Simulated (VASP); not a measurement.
**Janus WSSe monolayer and its bilayer**

Aim: relax Janus WSSe monolayer, place its levels against the vacuum, then find how two sheets stack and bind.

Calculated with VASP 6.6.1; PBE with D3(BJ), no spin polarisation; plane waves and PAW (W, S, Se), in the first sound run; inputs show where later runs differ.

This is a report of a sequence of runs, with most program output left out.

**1. The starting structure**

The cell holds 3 atoms: 1 W, 1 S and 1 Se. Cell: a = 3.250 Å, b = 3.250 Å, c = 22.000 Å, α = 90.0°, β = 90.0°, γ = 120.0°. Vacuum lies along c.

As a file:

```
W S Se
1.0
     3.25000    0.00000    0.00000
    -1.62500    2.81458    0.00000
     0.00000    0.00000   22.00000
W S Se
1 1 1
Direct
  0.33333 0.66667 0.50000
  0.66667 0.33333 0.42636
  0.66667 0.33333 0.57364
```

**2. Relaxing the monolayer**

The sheet's cell relaxes in its plane with the atoms, while the vacuum is kept.

Input file INCAR:

```
SYSTEM = WSeS
PREC = Normal
ENCUT = 350
EDIFF = 1E-06
NELM = 120
ISMEAR = 0
SIGMA = 0.03
LREAL = .FALSE.
ALGO = Normal
GGA = PE
IVDW = 12
NBANDS = 15
LASPH = .TRUE.
LORBIT = 11
LWAVE = .FALSE.
LCHARG = .FALSE.
KPAR = 4
IBRION = 2
NSW = 50
ISIF = 3
EDIFFG = -0.015
POTIM = 0.4
IDIPOL = 3
LDIPOL = .TRUE.
DIPOL = 0.5 0.5 0.5
LATTICE_CONSTRAINTS = .TRUE. .TRUE. .FALSE.
```

Input file POSCAR:

```
WSeS
1.0
    3.2500000000      0.0000000000      0.0000000000
   -1.6250000000      2.8145825623      0.0000000000
    0.0000000000      0.0000000000     22.0000000000
W S Se
1 1 1
Direct
    0.3333333333      0.6666666667      0.5000000000
    0.6666666667      0.3333333333      0.4263636364
    0.6666666667      0.3333333333      0.5736363636
```

Input file KPOINTS:

```
Automatic mesh
0
Gamma
12 12 1
0 0 0
```

The projector-augmented-wave data sets are W, S and Se (PBE family, release 64).

Launch:

```sh
$ mpirun -np 4 vasp_std
```

It took 25 s on 4 MPI ranks of Intel Xeon 6975P-C (Granite Rapids), shared host; peak memory 0.84 GiB.

This run has no spin polarisation, although W can carry a moment. The gap is read on the k-mesh alone, so it is an upper bound where the band edges lie off the mesh. The data set W keeps the semicore shell frozen, which is cheaper and a little less accurate. The run keeps the 6 symmetry operations of its start, so it cannot find a distortion of lower symmetry.

The steps of the relaxation:

```
step  energy less that of the first step (eV)  largest force (eV/Å)  pressure (GPa)  volume (Å³)
   1                                   0.0000                2.6691           -0.41       201.24
   2                                  -0.0589                2.0405            0.30       197.13
   3                                  -0.1258                0.0901           -0.17       198.85
   4                                  -0.1275                0.1324            0.16       197.01
   5                                  -0.1275                0.1266            0.12       197.26
   6                                  -0.1282                0.0532            0.04       197.05
   7                                  -0.1283                0.0441           -0.01       196.96
   8                                  -0.1283                0.0274           -0.03       196.96
   9                                  -0.1283                0.0014           -0.02       196.96
```

```
cell as run  before  after  change
      a (Å)   3.250  3.215  -1.1 %
      b (Å)   3.250  3.215  -1.1 %
```

The atoms that moved most (Å, along periodic axes as changes of fractional coordinates times the final cell, across vacuum about the mean position):

```
atom     dx     dy      dz  length
  W1  0.000  0.000  -0.059   0.059
 Se3  0.000  0.000   0.039   0.039
  S2  0.000  0.000   0.019   0.019
```

Final coordinates:

```xyz
3
Lattice="3.2152 0.0000 0.0000 -1.6076 2.7844 0.0000 0.0000 0.0000 22.0000" Properties=species:S:1:pos:R:3
W     0.0000    1.8563   10.9411
S     1.6076    0.9281    9.3994
Se    1.6076    0.9281   12.6595
```

Numbers from this step:

```yaml
electronic_cycles: 76
electrons: 18
free_energy_toten: -23.63 eV
fermi_energy: -2.100 eV
metallic: no
dipole_moment: 0, 0, -0.03558 e·Å
gap_on_the_k_mesh: 1.787 eV
least_direct_gap_on_the_k_mesh: 1.822 eV
```

The run ended after 9 ionic steps, 0.128 eV below its first step, once forces and stress met EDIFFG = -0.015.

VASP counts the dipole in electrons times Å, so a positive number points the physical dipole along −c.

**3. A second relaxation**

The plane waves were chosen for the start cell, so the relaxation is repeated from its end.

Changes to INCAR since step 2:

```diff
@@ -18,3 +18,3 @@
 IBRION = 2
-NSW = 50
+NSW = 30
 ISIF = 3
```

Input file POSCAR:

```
WSeS
1.0
    3.2152027298      0.0000000000      0.0000000000
   -1.6076013649      2.7844472423      0.0000000000
    0.0000000000      0.0000000000     22.0000000000
W S Se
1 1 1
Direct
    0.3333333333      0.6666666667      0.4973215071
    0.6666666667      0.3333333333      0.4272469068
    0.6666666667      0.3333333333      0.5754315861
```

KPOINTS is that of step 2.

Launch:

```sh
$ mpirun -np 4 vasp_std
```

It took 8 s on 4 MPI ranks; peak memory 0.77 GiB.

Little changed from the start: no atom moved by 0.005 Å and no cell edge by 0.1 %.

Numbers from this step:

* electronic cycles: 23
* Fermi energy: -2.099 eV
* dipole moment: 0, 0, -0.03561 e·Å
* gap on the k-mesh: 1.788 eV

The start already met the threshold, so nothing moved.

**4. Potential and states of the slab**

A static run writes the electrostatic potential without exchange and correlation (LVHAR), which is flat in the vacuum and gives the level to count from. The dipole correction cancels the field that unlike faces would set up across the vacuum.

Input file INCAR:

```
SYSTEM = WSeS
PREC = Normal
ENCUT = 350
EDIFF = 1E-06
NELM = 120
ISMEAR = 0
SIGMA = 0.03
LREAL = .FALSE.
ALGO = Fast
GGA = PE
IVDW = 12
NBANDS = 15
LASPH = .TRUE.
LORBIT = 11
LWAVE = .FALSE.
LCHARG = .TRUE.
IDIPOL = 3
LDIPOL = .TRUE.
DIPOL = 0.5 0.5 0.5
LVHAR = .TRUE.
LVACPOTAV = .TRUE.
NEDOS = 1500
LELF = .TRUE.
```

POSCAR is that of step 3.

KPOINTS is that of step 3.

Input file KPOINTS_OPT:

```
Line mode
14
Line-mode
Reciprocal
  0.00000000   0.00000000   0.00000000 GAMMA
  0.50000000   0.00000000   0.00000000 M

  0.50000000   0.00000000   0.00000000 M
  0.33333333   0.33333333   0.00000000 K

  0.33333333   0.33333333   0.00000000 K
  0.00000000   0.00000000   0.00000000 GAMMA
```

Launch:

```sh
$ mpirun -np 4 vasp_std
```

It took 9.8 s on 4 MPI ranks; peak memory 0.6 GiB.

This step gave:

```yaml
electronic_cycles: 21
fermi_energy: -2.145 eV
least_gap_on_mesh_and_path: 1.788 eV
least_direct_gap_on_mesh_and_path: 1.822 eV
dipole_moment: 0, 0, -0.03560 e·Å
vacuum_levels: 2.737, 3.457 eV
ionisation_potentials_of_the_upper_and_lower_face: 5.022, 5.742 eV
electron_affinities_of_the_upper_and_lower_face: 3.234, 3.954 eV
```

Electronic bands along the path, in eV, zero at the valence-band top; v1 is the highest filled band, c1 the lowest empty one:

```
          point     v4     v3     v2     v1    c1    c2    c3    c4
              Γ  -2.32  -1.20  -1.20  -0.18  2.99  2.99  3.25  3.25
0.46 of the way  -2.49  -1.68  -1.60  -0.75  2.03  2.60  3.03  4.02
              M  -3.19  -2.20  -0.94  -0.93  2.73  3.02  3.90  4.61
0.54 of the way  -3.39  -2.86  -2.20  -0.33  2.37  3.33  3.59  4.64
              K  -3.81  -3.32  -2.39   0.00  1.82  3.05  3.81  5.36
0.54 of the way  -3.20  -1.96  -1.39  -0.69  1.81  2.59  2.89  4.34
              Γ  -2.32  -1.20  -1.20  -0.18  2.99  2.99  3.25  3.25
```

Of the projections kept (W, S, Se), the largest for each band there; the rest of the weight can lie on other orbitals:

```
point       v4       v3      v2       v1      c1      c2       c3       c4
    Γ  Se 0.50   W 0.65  W 0.65   W 0.79  W 0.51  W 0.51  Se 0.57  Se 0.57
    M   W 0.57  Se 0.42  W 0.73  Se 0.50  W 0.97  W 0.89   W 0.66   W 0.59
    K   W 0.41   S 0.42  W 0.38   W 0.83  W 0.95  W 0.74   W 0.78   W 0.71
    Γ  Se 0.50   W 0.65  W 0.65   W 0.79  W 0.51  W 0.51  Se 0.57  Se 0.57
```

Zero at the Fermi level. Planar average of the electrostatic potential against height:

```
height (Å)  planar average of the electrostatic potential (eV)
         0                                                5.24
         1                                                5.60
         2                                                5.60
         3                                                5.60
         4                                                5.60
         5                                                5.60
         6                                                5.60
         7                                                5.57
         8                                                4.99
         9                                               -7.77
        10                                               -7.19
        11                                               -9.39
        12                                               -6.82
        13                                               -9.39
        14                                                3.86
        15                                                4.83
        16                                                4.88
        17                                                4.88
        18                                                4.88
        19                                                4.88
        20                                                4.88
        21                                                4.88
```

Density of states in the PAW spheres, an atom over height of the layer and energy from the Fermi level.

Values in states/eV, 22 rows by 3 columns, each cell a mean:
```
0.00 0.00 0.00
0.00 0.04 0.00
0.14 0.76 0.08
0.36 1.61 0.30
0.24 0.74 0.32
0.21 0.64 0.55
0.70 1.12 0.97
0.51 0.63 0.57
0.42 0.78 0.30
0.45 0.84 0.31
0.73 1.08 0.56
0.26 0.43 0.25
0.61 1.02 0.51
0.47 0.76 0.47
0.16 0.25 0.20
0.54 0.99 0.49
0.26 0.57 0.31
0.19 0.41 0.24
0.06 0.13 0.09
0.00 0.00 0.00
0.00 0.00 0.00
0.00 0.00 0.00
```
Columns: height of the layer (Å) from 9.4 to 12.7 (not evenly spaced); rows upwards: energy from the Fermi level (eV) from -7.9 to 0.5.

ELF in the ca plane at fractional y = 0.333, with atoms of S and Se within 0.2 Å of it. It is the smooth field of the valence electrons, not physical close to the nuclei.

Values, 5 rows by 16 columns, each cell a mean:
```
0.00 0.00 0.04 0.18 0.71 0.83 0.68 0.31 0.75 0.85 0.67 0.13 0.02 0.00 0.00 0.00
0.00 0.00 0.04 0.32 0.86 0.69 0.60 0.32 0.63 0.81 0.82 0.25 0.07 0.00 0.00 0.00
0.00 0.00 0.03 0.19 0.71 0.82 0.68 0.31 0.74 0.85 0.67 0.13 0.06 0.00 0.00 0.00
0.00 0.00 0.01 0.02 0.16 0.40 0.33 0.21 0.42 0.41 0.15 0.01 0.00 0.00 0.00 0.00
0.00 0.00 0.00 0.01 0.14 0.38 0.32 0.21 0.40 0.39 0.13 0.01 0.02 0.00 0.00 0.00
```
Columns run along c (16.0 Å, from fractional 0.17 to 0.90 of the cell), rows up along a (3.2 Å). Atoms in or near the plane, at fractional coordinates: S at (0.43, 0.67), Se at (0.58, 0.67).

Valence density in the ca plane at fractional y = 0.333, with atoms of S and Se within 0.2 Å of it. It is the smooth field of the valence electrons, not physical close to the nuclei.

Ten even steps from '0' (0.0 e/Å³) to '9' (1.0 e/Å³), each cell a mean:
```
00000000000013688632235676410000000000000000
00000000000026979942236646731000000000000000
00000000000038925952247404841000000000000000
00000000000026989842236757731000000000000000
00000000000012577533234665310000000000000000
00000000000000123333332322100000000000000000
00000000000000011233322211000000000000000000
00000000000001223333333332100000000000000000
```
Columns run along c (16.0 Å, from fractional 0.17 to 0.90 of the cell), rows up along a (3.2 Å). Atoms in or near the plane, at fractional coordinates: S at (0.43, 0.67), Se at (0.58, 0.67).

The map of layer states is cut here 0.5 eV above the Fermi level, so it leaves out the states above that.

The vacuum level lies 5.02 eV above the highest filled level at the upper face; the two faces differ by 0.72 eV, the step that the slab's dipole of -0.036 e·Å makes.

VASP counts the dipole in electrons times Å, so a positive number points the physical dipole along −c.

The program found no field-free point at its default tolerance, but its printed level agrees with the flat part of the planar average.

**5. The slab in a field, field -0.1**

A field across the slab, with the atoms held, gives the electronic response: the dipole changes linearly with the field, and the energy has a linear term from the slab's own dipole and a quadratic one from its polarisability.

Changes to INCAR since step 4:

```diff
@@ -15,3 +15,4 @@
 LWAVE = .FALSE.
-LCHARG = .TRUE.
+LCHARG = .FALSE.
+KPAR = 4
 IDIPOL = 3
@@ -19,5 +20,2 @@
 DIPOL = 0.5 0.5 0.5
-LVHAR = .TRUE.
-LVACPOTAV = .TRUE.
-NEDOS = 1500
-LELF = .TRUE.
+EFIELD = -0.1
```

POSCAR is that of step 4.

KPOINTS is that of step 4.

Launch:

```sh
$ mpirun -np 4 vasp_std
```

Elapsed: 7.6 s, on 4 MPI ranks; peak memory 0.74 GiB.

Numbers from this step:

* electronic cycles: 22
* free energy (TOTEN): -23.64 eV
* Fermi energy: -2.083 eV
* dipole moment: 0, 0, -0.06209 e·Å
* gap on the k-mesh: 1.791 eV
* least direct gap on the k-mesh: 1.821 eV

Energy at zero smearing: -23.63599 eV.

**6. The slab in a field, field 0.1**

Changes to INCAR since step 5:

```diff
@@ -20,2 +20,2 @@
 DIPOL = 0.5 0.5 0.5
-EFIELD = -0.1
+EFIELD = 0.1
```

POSCAR is that of step 5.

KPOINTS is that of step 5.

Launch:

```sh
$ mpirun -np 4 vasp_std
```

Elapsed: 8 s, on 4 MPI ranks; peak memory 0.75 GiB; 20 s of CPU time.

This step gave:

- free energy (TOTEN): -23.63 eV
- Fermi energy: -2.122 eV
- dipole moment: 0, 0, -0.009115 e·Å
- gap on the k-mesh: 1.784 eV
- least direct gap on the k-mesh: 1.823 eV

Energy at zero smearing: -23.62887 eV.

**7. With spin-orbit coupling**

This step: PBE with D3(BJ), spin-orbit coupling, no spin polarisation; plane waves and PAW (W, S, Se) (VASP 6.6.1).

For heavy elements spin-orbit coupling shifts the highest filled levels.

Changes to INCAR since step 6:

```diff
@@ -11,5 +11,9 @@
 IVDW = 12
-NBANDS = 15
+LNONCOLLINEAR = .TRUE.
+MAGMOM = 0 0 0 0 0 0 0 0 0
+NBANDS = 30
+GGA_COMPAT = .FALSE.
 LASPH = .TRUE.
-LORBIT = 11
+LSORBIT = .TRUE.
+LMAXMIX = 4
 LWAVE = .FALSE.
@@ -20,2 +24 @@
 DIPOL = 0.5 0.5 0.5
-EFIELD = 0.1
```

POSCAR is that of step 6.

KPOINTS is that of step 6.

KPOINTS_OPT is that of step 4.

Launch:

```sh
$ mpirun -np 4 vasp_ncl
```

The job ended after 55 s (4 MPI ranks; peak memory 2 GiB; 3.1 min of CPU time).

This step gave:

| Quantity | Value |
| --- | --- |
| electronic cycles | 24 |
| free energy (TOTEN) | -23.81 eV |
| Fermi energy | -1.896 eV |
| least gap on mesh and path | 1.450 eV |
| least direct gap on mesh and path | 1.549 eV |
| dipole moment | 0, 0, -0.03587 e·Å |

On-site spin-orbit energy by atom:

```
atom  on-site spin-orbit energy (eV)
  W1                          -0.323
  S2                          -0.003
 Se3                          -0.043
```

Electronic bands along the path, in eV, zero at the valence-band top; v1 is the highest filled band, c1 the lowest empty one:

```
          point     v4     v3     v2     v1    c1    c2    c3    c4
              Γ  -1.30  -1.30  -0.35  -0.35  2.69  2.69  2.77  2.77
0.46 of the way  -1.76  -1.71  -0.96  -0.93  1.70  1.87  2.35  2.39
              M  -1.29  -1.29  -1.02  -1.02  2.40  2.40  2.85  2.85
0.54 of the way  -2.43  -2.42  -0.72  -0.38  2.03  2.20  2.86  3.20
              K  -2.65  -2.58  -0.43   0.00  1.55  1.59  2.82  2.84
0.54 of the way  -1.69  -1.51  -1.00  -0.81  1.50  1.65  2.30  2.43
              Γ  -1.30  -1.30  -0.35  -0.35  2.69  2.69  2.77  2.77
```

On this path the gap is indirect, 1.45 eV, with the valence top at K and the conduction bottom between K and Γ. The least direct gap is 1.55 eV.

**8. A rigid stacking**

This step: PBE with D3(BJ), no spin polarisation; plane waves and PAW (W, S, Se) (VASP 6.6.1).

System of this step: bilayer of Janus WSSe monolayer. The cell holds 6 atoms: 2 W, 2 S and 2 Se. Cell: a = 3.215 Å, b = 3.215 Å, c = 26.620 Å, α = 90.0°, β = 90.0°, γ = 120.0°. upper sheet same orientation, shifted by (0.00, 0.00). Vacuum lies along c.

Two rigid sheets are set at a typed distance in several high-symmetry stackings, to find where to start. The upper sheet is shifted or turned in the plane and never flipped over.

Input file INCAR:

```
SYSTEM = WSeS
PREC = Normal
ENCUT = 350
EDIFF = 1E-05
NELM = 120
ISMEAR = 0
SIGMA = 0.03
LREAL = .FALSE.
ALGO = Fast
GGA = PE
IVDW = 12
NBANDS = 24
LASPH = .TRUE.
LORBIT = 11
LWAVE = .FALSE.
LCHARG = .FALSE.
KPAR = 4
IDIPOL = 3
LDIPOL = .TRUE.
DIPOL = 0.5 0.5 0.499
```

Input file POSCAR:

```
WSeS
1.0
    3.2152027298      0.0000000000      0.0000000000
   -1.6076013649      2.7844472423      0.0000000000
    0.0000000000      0.0000000000     26.6201258892
W S Se
2 2 2
Direct
    0.3333333300      0.6666666700      0.3772199000
    0.3333333300      0.6666666700      0.6161392400
    0.6666666700      0.3333333300      0.3193072800
    0.6666666700      0.3333333300      0.5582266200
    0.6666666700      0.3333333300      0.4417733800
    0.6666666700      0.3333333300      0.6806927200
```

KPOINTS is that of step 7.

Launch:

```sh
$ mpirun -np 4 vasp_std
```

Elapsed: 11 s, on 4 MPI ranks; peak memory 0.86 GiB.

Numbers from this step:

- electronic cycles: 19
- electrons: 36
- free energy (TOTEN): -47.38 eV
- Fermi energy: 0.3411 eV
- dipole moment: 0, 0, -0.0643 e·Å
- gap on the k-mesh: 1.002 eV
- least direct gap on the k-mesh: 1.239 eV

Force by atom:

```
atom  x (eV/Å)  y (eV/Å)  z (eV/Å)   size
  W1     0.000     0.000    -0.065  0.065
  W2     0.000     0.000    -0.005  0.005
  S3     0.000     0.000     0.000  0.000
  S4     0.000     0.000     0.491  0.491
 Se5     0.000     0.000    -0.427  0.427
 Se6     0.000     0.000     0.006  0.006
```

Energy at zero smearing: -47.38268 eV.

**9. A rigid stacking**

INCAR is that of step 8.

Input file POSCAR:

```
WSeS
1.0
    3.2152027298      0.0000000000      0.0000000000
   -1.6076013649      2.7844472423      0.0000000000
    0.0000000000      0.0000000000     26.6201258892
W S Se
2 2 2
Direct
    0.3333333300      0.6666666700      0.3772199000
    0.6666666700      0.3333333300      0.6161392400
    0.6666666700      0.3333333300      0.3193072800
    0.0000000000      1.0000000000      0.5582266200
    0.6666666700      0.3333333300      0.4417733800
    0.0000000000      1.0000000000      0.6806927200
```

KPOINTS is that of step 8.

Launch:

```sh
$ mpirun -np 4 vasp_std
```

Wall time 12 s (4 MPI ranks); peak memory 0.87 GiB.

Energy at zero smearing: -47.56225 eV.

**10. A rigid stacking**

INCAR is that of step 9.

Input file POSCAR:

```
WSeS
1.0
    3.2152027298      0.0000000000      0.0000000000
   -1.6076013649      2.7844472423      0.0000000000
    0.0000000000      0.0000000000     26.6201258892
W S Se
2 2 2
Direct
    0.3333333300      0.6666666700      0.3772199000
    1.0000000000      0.0000000000      0.6161392400
    0.6666666700      0.3333333300      0.3193072800
    0.3333333300      0.6666666700      0.5582266200
    0.6666666700      0.3333333300      0.4417733800
    0.3333333300      0.6666666700      0.6806927200
```

KPOINTS is that of step 9.

Launch:

```sh
$ mpirun -np 4 vasp_std
```

It took 12 s on 4 MPI ranks; peak memory 0.87 GiB.

Energy at zero smearing: -47.56913 eV.

**11. A rigid stacking**

INCAR is that of step 10.

Changes to POSCAR since step 10:

```diff
@@ -9,3 +9,3 @@
     0.3333333300      0.6666666700      0.3772199000
-    1.0000000000      0.0000000000      0.6161392400
+    0.6666666700      0.3333333300      0.6161392400
     0.6666666700      0.3333333300      0.3193072800
```

KPOINTS is that of step 10.

Launch:

```sh
$ mpirun -np 4 vasp_std
```

Elapsed: 12 s, on 4 MPI ranks; peak memory 0.87 GiB; 34 s of CPU time.

Energy at zero smearing: -47.57035 eV.

**12. A rigid stacking**

INCAR is that of step 11.

Input file POSCAR:

```
WSeS
1.0
    3.2152027298      0.0000000000      0.0000000000
   -1.6076013649      2.7844472423      0.0000000000
    0.0000000000      0.0000000000     26.6201258892
W S Se
2 2 2
Direct
    0.3333333300      0.6666666700      0.3772199000
    0.0000000000      1.0000000000      0.6161392400
    0.6666666700      0.3333333300      0.3193072800
    0.6666666700      0.3333333300      0.5582266200
    0.6666666700      0.3333333300      0.4417733800
    0.6666666700      0.3333333300      0.6806927200
```

KPOINTS is that of step 11.

Launch:

```sh
$ mpirun -np 4 vasp_std
```

The job ended after 11 s (4 MPI ranks; peak memory 0.86 GiB).

Energy at zero smearing: -47.40062 eV.

**13. A rigid stacking**

INCAR is that of step 12.

Input file POSCAR:

```
WSeS
1.0
    3.2152027298      0.0000000000      0.0000000000
   -1.6076013649      2.7844472423      0.0000000000
    0.0000000000      0.0000000000     26.6201258892
W S Se
2 2 2
Direct
    0.3333333300      0.6666666700      0.3772199000
    0.3333333300      0.6666666700      0.6161392400
    0.6666666700      0.3333333300      0.3193072800
    1.0000000000      0.0000000000      0.5582266200
    0.6666666700      0.3333333300      0.4417733800
    1.0000000000      0.0000000000      0.6806927200
```

KPOINTS is that of step 12.

Launch:

```sh
$ mpirun -np 4 vasp_std
```

Elapsed: 12 s, on 4 MPI ranks; peak memory 0.87 GiB.

Energy at zero smearing: -47.54588 eV.

[end of part 1 of 2]

[Lines on the potential files, build, host, timing and source positions are cut from VASP's logs without a mark.]

[Logs are printed without paths, hosts, clocks, repeated set-up lines and the standing remarks that a program may print on its own settings, such as how far it seeks lower states.]

[Hosts, paths, dates, database ids (printed as entryN), source tags and the programs' standing remarks are cut or masked in the printed files.]

[Runs that stopped without an error message from VASP are left out.]

[In band tables of VASP the shares of atoms and orbitals are scaled to a sum of 1 inside the atoms' spheres.]
